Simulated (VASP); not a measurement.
Method: PBE GGA, VASP's PBE PAW potentials (set 64) (plane waves; VASP).

Input for VASP

**INCAR**
```
LASPH=T
SYSTEM=As
ALGO=Normal   # blocked Davidson
LMAXMIX=4
GGA=PE   # PBE
LCHARG=F
ISIF=2   # forces and stress, cell fixed
LWAVE=F
PREC=Accurate
ISMEAR=-4
LREAL=F
NELM=100
EDIFF=1E-6
ENCUT=400   # plane-wave cut-off (eV)
```

KPOINTS:
```
Automatic mesh
0
Gamma
11 11 11
0 0 0
```

POSCAR:
```
As
1
    3.6803640000    -1.8800000000     0.0000000000
    3.6803640000     1.8800000000     0.0000000000
    2.7200240000     0.0000000000     3.1114220000
As
2
Direct
  0.2270000000   0.2270000000   0.2270000000
  0.7730000000   0.7730000000   0.7730000000
```

POTCAR, in this order: As (PBE.64 set). Program: vasp_std.

Problem. What does the run give for the energy per atom (σ→0), pressure, largest force, band gap (on the k-mesh)?

Solution. 
```json
{
 "energy per atom (σ→0)": "-4.660 eV/atom",
 "band gap (on the k-mesh)": "none (metal, semimetal or under 0.01 eV)",
 "pressure": "3.59 GPa",
 "largest_force": "0.293 eV/Å"
}
```

### OSZICAR
```
...
DAV:   4    -0.933682817137E+01   -0.41888E-02   -0.41879E-02  3288   0.167E+00
DAV:   5    -0.933683767285E+01   -0.95015E-05   -0.95011E-05  2978   0.719E-02    0.337E+00
DAV:   6    -0.932575011256E+01    0.11088E-01   -0.65355E-03  2901   0.611E-01    0.203E+00
DAV:   7    -0.932060352020E+01    0.51466E-02   -0.13486E-02  2797   0.919E-01    0.852E-02
DAV:   8    -0.932072577255E+01   -0.12225E-03   -0.44747E-04  2720   0.157E-01    0.356E-02
DAV:   9    -0.932077795061E+01   -0.52178E-04   -0.83272E-05  2981   0.711E-02    0.119E-02
DAV:  10    -0.932077753929E+01    0.41132E-06   -0.61412E-06  3010   0.165E-02
   1 F= -.93207775E+01 E0= -.93207775E+01  d E =0.000000E+00
```

The compound is As in the a7 structure. The cell was not relaxed at this level. The run is one of a series of settings (ISMEAR = -4, SIGMA removed against the base run), some of them coarse on purpose.
